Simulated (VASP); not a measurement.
# LaBi (F-43m) in VASP: relaxation of cell and atoms with PBEsol

Aim: the relaxation of cell and atoms of LaBi with PBEsol.

All numbers are computed with VASP 6.6.1; they aren't measurements. Logs are shortened: lines on timing, memory, paths and dates and some standing lists are left out, and cuts for length are marked.

## (1) The cell of the first run

Symmetry: F-43m, No. 216, cubic system. The conventional cell has a = 8.007 Å, b = 8.007 Å, c = 8.007 Å, α = 90.00°, β = 90.00°, γ = 90.00°. La (site symmetry -43m) has 4 Bi at 3.47 Å within 4.6 Å. Bi (site symmetry -43m) has 4 La at 3.47 Å within 4.6 Å.

## (2) Relaxation of cell and atoms, PBEsol

Contents of INCAR:

```
SYSTEM = LaBi
ALGO     = Normal         ! electronic algorithm
EDIFF    = 1E-7           ! SCF threshold, eV
EDIFFG   = -0.01          ! ionic threshold
ENCUT    = 500            ! plane-wave cutoff, eV
GGA      = PS             ! functional
GGA_COMPAT= .FALSE.      
IBRION   = 2              ! ionic algorithm
ISIF     = 3              ! what is computed and relaxed
ISMEAR   = -1             ! smearing method
LASPH    = .TRUE.         ! aspherical terms in the spheres
LCHARG   = .FALSE.        ! write CHGCAR
LMAXMIX  = 6              ! l up to which the mixer works
LREAL    = .FALSE.        ! projectors in reciprocal space
LWAVE    = .FALSE.        ! write WAVECAR
NELM     = 200            ! most SCF steps
NELMIN   = 4            
NSW      = 100            ! ionic steps
PREC     = Accurate       ! precision mode
SIGMA    = 0.03           ! smearing width, eV
```

Contents of KPOINTS:

```
k-points
0
G
  4 4 4
  0 0 0
```

Contents of POSCAR:

```
LaBi
1.0
    0.0000000000      4.0035777067      4.0035777067
    4.0035777067      0.0000000000      4.0035777067
    4.0035777067      4.0035777067      0.0000000000
La Bi
1 1
Direct
    0.0000000000      0.0000000000      0.0000000000
    0.2500000000      0.2500000000      0.2500000000
```

Potentials or basis: VASP PAW PBE potentials, release 64 (La, Bi_d).

Launch:

```
cat potpaw_PBE.64/La/POTCAR potpaw_PBE.64/Bi_d/POTCAR > POTCAR
mpirun -np 1 vasp_std > vasp.out
```

OUTCAR:

```text
SYSTEM = LaBi
   EDIFF = 1E-7
   EDIFFG = -0.01
   ENCUT = 500
   GGA = PS
   IBRION = 2
   ISIF = 3
   ISMEAR = -1
   LASPH = .TRUE.
   LREAL = .FALSE.
   NELM = 200
   NELMIN = 4
   NSW = 100
   PREC = Accurate

 ion  position               nearest neighbor table
   1  0.000  0.000  0.000-   2 3.47   2 3.47   2 3.47   2 3.47
   2  0.250  0.250  0.250-   1 3.47   1 3.47   1 3.47   1 3.47

  LATTYP: Found a face centered cubic cell.
 ALAT       =     8.0071554134

  Lattice vectors:

 A1 = (   0.0000000000,   4.0035777067,   4.0035777067)
 A2 = (   4.0035777067,   0.0000000000,   4.0035777067)
 A3 = (   4.0035777067,   4.0035777067,   0.0000000000)

Analysis of symmetry for initial positions (statically):
=====================================================================
 Subroutine PRICEL returns:
 Original cell was already a primitive cell.

 Routine SETGRP: Setting up the symmetry group for a
 face centered cubic supercell.

 Subroutine GETGRP returns: Found 24 space group operations
 (whereof 24 operations were pure point group operations)
 out of a pool of 48 trial point group operations.

The static configuration has the point symmetry T_d .

Analysis of symmetry for dynamics (positions and initial velocities):
=====================================================================
 Subroutine PRICEL returns:
 Original cell was already a primitive cell.

 Routine SETGRP: Setting up the symmetry group for a
 face centered cubic supercell.

 Subroutine GETGRP returns: Found 24 space group operations
 (whereof 24 operations were pure point group operations)
 out of a pool of 48 trial point group operations.

The dynamic configuration has the point symmetry T_d .

 Subroutine INISYM returns: Found 24 space group operations
 (whereof 24 operations are pure point group operations),
 and found     1 'primitive' translations

----------------------------------------------------------------------------------------

                                     Primitive cell

  volume of cell :     128.3438

  direct lattice vectors                    reciprocal lattice vectors
     0.000000000  4.003577707  4.003577707    -0.124888297  0.124888297  0.124888297
     4.003577707  0.000000000  4.003577707     0.124888297 -0.124888297  0.124888297
     4.003577707  4.003577707  0.000000000     0.124888297  0.124888297 -0.124888297

  length of vectors
     5.661913891  5.661913891  5.661913891     0.216312875  0.216312875  0.216312875

  position of ions in fractional coordinates (direct lattice)
     0.000000000  0.000000000  0.000000000
     0.250000000  0.250000000  0.250000000

  ion indices of the primitive-cell ions
   primitive index   ion index
                 1           1
                 2           2

----------------------------------------------------------------------------------------

 KPOINTS: k-points

Automatic generation of k-mesh.
 Grid dimensions read from file:
 generate k-points for:    4    4    4

 Generating k-lattice:

  Cartesian coordinates                     Fractional coordinates (reciprocal lattice)
    -0.031222074  0.031222074  0.031222074     0.250000000  0.000000000  0.000000000
     0.031222074 -0.031222074  0.031222074     0.000000000  0.250000000  0.000000000
     0.031222074  0.031222074 -0.031222074     0.000000000  0.000000000  0.250000000

  Length of vectors
     0.054078219  0.054078219  0.054078219

  Shift w.r.t. Gamma in fractional coordinates (k-lattice)
     0.000000000  0.000000000  0.000000000

 Subroutine IBZKPT returns following result:
 ===========================================

 Found      8 irreducible k-points:

 Following reciprocal coordinates:
            Coordinates               Weight
  0.000000  0.000000  0.000000      1.000000
  0.250000  0.000000  0.000000      8.000000
  0.500000  0.000000  0.000000      4.000000
  0.250000  0.250000  0.000000      6.000000
  0.500000  0.250000  0.000000     24.000000
 -0.250000  0.250000  0.000000     12.000000
  0.500000  0.500000  0.000000      3.000000
 -0.250000  0.500000  0.250000      6.000000
   k-points           NKPTS =      8   k-points in BZ     NKDIM =      8   number of bands    NBANDS=     17
   number of dos      NEDOS =    301   number of ions     NIONS =      2
   total plane-waves  NPLWV =  74088
   dimension x,y,z NGX =    42 NGY =   42 NGZ =   42
   dimension x,y,z NGXF=    84 NGYF=   84 NGZF=   84
   ions per type =               1   1
   NGX,Y,Z   is equivalent  to a cutoff of  12.33, 12.33, 12.33 a.u.
   NGXF,Y,Z  is equivalent  to a cutoff of  24.66, 24.66, 24.66 a.u.
 SYSTEM =  LaBi
   PREC   = accura    normal or accurate (medium, high low for compatibility)
   ISTART =      0    job   : 0-new  1-cont  2-samecut
   ICHARG =      2    charge: 1-file 2-atom 10-const
   ISPIN  =      1    spin polarized calculation?
   LNONCOLLINEAR =      F non collinear calculations
   LSORBIT =      F    spin-orbit coupling
   LASPH  =      T    aspherical Exc in radial PAW
   ENCUT  =  500.0 eV  36.75 Ry    6.06 a.u.  10.32 10.32 10.32*2*pi/ulx,y,z
   NELM   =    200;   NELMIN=  4; NELMDL= -5     # of ELM steps
   EDIFF  = 0.1E-06   stopping-criterion for ELM
   LREAL  =      F    real-space projection
   EDIFFG = -.1E-01   stopping-criterion for IOM
   NSW    =    100    number of steps for IOM
   IBRION =      2    ionic relax: 0-MD 1-quasi-New 2-CG
   NFREE  =      1    steps in history (QN), initial steepest desc. (CG)
   ISIF   =      3    stress and relaxation
   ISYM   =      2    0-nonsym 1-usesym 2-fastsym
   POTIM  = 0.5000    time-step for ionic-motion
   TEBEG  =    0.0;   TEEND  =   0.0 temperature during run
   PSTRESS=    0.0 pullay stress
   NELECT =      26.0000    total number of electrons
   NUPDOWN=      -1.0000    fix difference up-down
   EMIN   =  10.00;   EMAX   =-10.00  energy-range for DOS
   EFERMI =   0.00;   METHOD = LEGACY
   ISMEAR =    -1;   SIGMA  =   0.03  broadening in eV -4-tet -1-fermi 0-gaus
   EFERMI_NEDOS =   21; number of points for ismear=-14 and -15
   IALGO  =     38    algorithm
   IMIX   =      4    mixing-type and parameters
     AMIX     =   0.40;   BMIX     =  1.00
     AMIX_MAG =   1.60;   BMIX_MAG =  1.00
  volume/ion in A,a.u.               =      64.17       433.05
  Fermi-wavevector in a.u.,A,eV,Ry     =   0.961482  1.816937 12.577866  0.924447
  Thomas-Fermi vector in A             =   2.090857
   LORBIT       =      0    0 simple, 1 ext, 2 COOP (PROOUT), +10 PAW based schemes
   GGA     = PS    functional components
   LHFCALC =     F    Hartree Fock is set to
   AEXX    =    0.0000 exact exchange contribution
   IVDW    =     0    specifies the selected vdW correction
   LEPSILON=     F    determine dielectric tensor
   LRPA    =     F    only Hartree local field effects (RPA)
 conjugate gradient relaxation of ions
 non-spin polarized calculation
  energy-cutoff  :      500.00
  volume of cell :      128.34
 maximum number of plane-waves:      3287
 NGX is ok and might be reduce to    42
   NGX = 21   NGY = 21   NGZ = 21

--------------------------------------- Ionic step        1  -------------------------------------------

 number of electron      25.9999993 magnetization

 Free energy of the ion-electron system (eV)
  ---------------------------------------------------
  ext. energy  EPLUGINS =         0.00000000
  ---------------------------------------------------
  free energy    TOTEN  =        -9.88799455 eV

  energy without entropy =       -9.88799455  energy(sigma->0) =       -9.88799455

------------------------ aborting loop because EDIFF is reached ----------------------------------------

  FORCE on cell =-STRESS in cart. coord.  units (eV):
  Direction    XX          YY          ZZ          XY          YZ          ZX
  --------------------------------------------------------------------------------------
  -------------------------------------------------------------------------------------
  Total       -4.0736726     -4.0736726     -4.0736726      0.0000000      0.0000000     -0.0000000
  in kB      -50.8536258    -50.8536258    -50.8536258      0.0000000      0.0000000     -0.0000000
  external PRESSURE =     -50.8536258 kB  Pullay stress =       0.0000000 kB

 VOLUME and BASIS-vectors are now :
 -----------------------------------------------------------------------------
  energy-cutoff  :      500.00
  volume of cell :      128.34
      direct lattice vectors                 reciprocal lattice vectors
     0.000000000  4.003577707  4.003577707    -0.124888297  0.124888297  0.124888297
     4.003577707  0.000000000  4.003577707     0.124888297 -0.124888297  0.124888297
     4.003577707  4.003577707  0.000000000     0.124888297  0.124888297 -0.124888297

 POSITION                                       TOTAL-FORCE (eV/Angst)
 -----------------------------------------------------------------------------------
      0.00000      0.00000      0.00000        -0.000000     -0.000000     -0.000000
      2.00179      2.00179      2.00179         0.000000      0.000000      0.000000
 -----------------------------------------------------------------------------------
    total drift:                                0.000000      0.000000      0.000000

  FREE ENERGIE OF THE ION-ELECTRON SYSTEM (eV)
  ---------------------------------------------------
  free  energy   TOTEN  =        -9.8879945532 eV

  energy  without entropy=       -9.8879945490  energy(sigma->0) =       -9.88799455

--------------------------------------- Ionic step        2  -------------------------------------------

 number of electron      25.9999997 magnetization

 E-fermi :   4.3795     XC(G=0):  -8.2515

 val. band max:        3.8186479493   @ k =  -0.2500   0.5000   0.2500
 cond. band min:       4.9320269780   @ k =  -0.2500   0.5000   0.2500
 fundamental gap:      1.1133790287
 Fermi energy:         4.3794860270

 k-point     1 :       0.0000    0.0000    0.0000
  band No.  band energies     occupation
      1     -28.7579      2.00000
      2     -17.2038      2.00000
      3     -17.2038      2.00000
      4     -17.2038      2.00000
      5     -17.1421      2.00000
      6     -17.1421      2.00000
[... 9 lines left out ...]
     16       6.0135      0.00000
     17       6.0135      0.00000
[... 160 lines left out ...]
 POSITION                                       TOTAL-FORCE (eV/Angst)
 -----------------------------------------------------------------------------------
      3.61018      3.61018      7.22035         0.000000      0.000000      0.000000
      1.80509      1.80509      1.80509        -0.000000     -0.000000     -0.000000
 -----------------------------------------------------------------------------------
    total drift:                                0.000000      0.000000      0.000000

  FREE ENERGIE OF THE ION-ELECTRON SYSTEM (eV)
  ---------------------------------------------------
  free  energy   TOTEN  =       -10.5138692349 eV

  energy  without entropy=      -10.5138692325  energy(sigma->0) =      -10.51386923

--------------------------------------- Ionic step        3  -------------------------------------------

 number of electron      25.9999998 magnetization

 Free energy of the ion-electron system (eV)
  ---------------------------------------------------
  ext. energy  EPLUGINS =         0.00000000
  ---------------------------------------------------
  free energy    TOTEN  =       -10.52289311 eV

  energy without entropy =      -10.52289311  energy(sigma->0) =      -10.52289311

 E-fermi :   4.1655     XC(G=0):  -8.1366

 val. band max:        3.5877699430   @ k =  -0.2500   0.5000   0.2500
 cond. band min:       4.7353014923   @ k =  -0.2500   0.5000   0.2500
 fundamental gap:      1.1475315492
 Fermi energy:         4.1654616392

 k-point     1 :       0.0000    0.0000    0.0000
  band No.  band energies     occupation
      1     -29.0479      2.00000
      2     -17.3886      2.00000
      3     -17.3886      2.00000
      4     -17.3886      2.00000
      5     -17.3332      2.00000
      6     -17.3332      2.00000
[... 9 lines left out ...]
     16       5.7220      0.00000
     17       5.7220      0.00000
[... 160 lines left out ...]
 POSITION                                       TOTAL-FORCE (eV/Angst)
 -----------------------------------------------------------------------------------
      0.00000      0.00000      0.00000         0.000000      0.000000      0.000000
      1.82264      1.82264      1.82264        -0.000000     -0.000000     -0.000000
 -----------------------------------------------------------------------------------
    total drift:                                0.000000      0.000000      0.000000

  FREE ENERGIE OF THE ION-ELECTRON SYSTEM (eV)
  ---------------------------------------------------
  free  energy   TOTEN  =       -10.5228931099 eV

  energy  without entropy=      -10.5228931085  energy(sigma->0) =      -10.52289311

 reached required accuracy - stopping structural energy minimisation
```

It took 2.7 min on 1 thread of Intel Xeon 8481C, shared host; peak memory 0.28 GiB.

What came out:

| Item | Value |
| --- | --- |
| Free energy | -10.5229 eV |
| Relaxed volume | 48.44 Å³/atom |
| Relaxed cell | a = 5.155 Å, b = 5.155 Å, c = 5.155 Å, α = 60.00°, β = 60.00°, γ = 60.00° |
| Space group after relaxing (to 0.1 Å) | F-43m (No. 216) |
| Energy gained by relaxing | 317.4 meV/atom |
| Ionic steps | 3 |
| Pressure after relaxing | 0.0 GPa |
| Band gap on the k mesh | 1.15 eV |

Step by step:
```
step  energy change (eV)  largest force (eV/Å)  pressure (GPa)  volume (Å³)
   1              0.0000                0.0000           -5.09       128.34
   2             -0.6259                0.0000            1.03        94.11
   3             -0.6349                0.0000            0.03        96.88
```

Final structure:
```
La Bi
1.0
     0.00000    3.64527    3.64527
     3.64527    0.00000    3.64527
     3.64527    3.64527    0.00000
La Bi
1 1
Direct
  0.00000 0.00000 0.00000
  0.25000 0.25000 0.25000
```

Levels at points of the mesh, in eV from the valence-band top:
```
           k point  band 11  band 12  band 13  band 14  band 15  band 16
(0.00, 0.00, 0.00)    -0.97    -0.97    -0.97     1.24     2.13     2.13
(0.50, 0.00, 0.00)    -1.35    -0.65    -0.65     1.93     2.05     2.06
(0.50, 0.50, 0.00)    -1.82    -0.02    -0.02     1.19     2.05     2.12
```

Caveat: the volume moved by over 15 % at a fixed basis, so the end points are rough; the structure was generated, so it needn't be the stable form of LaBi; the PAW data sets were made with another functional, which shifts forces and pressure a little; spin-orbit coupling is left out, which moves the levels of the heavy elements. A k mesh can miss the band edges.
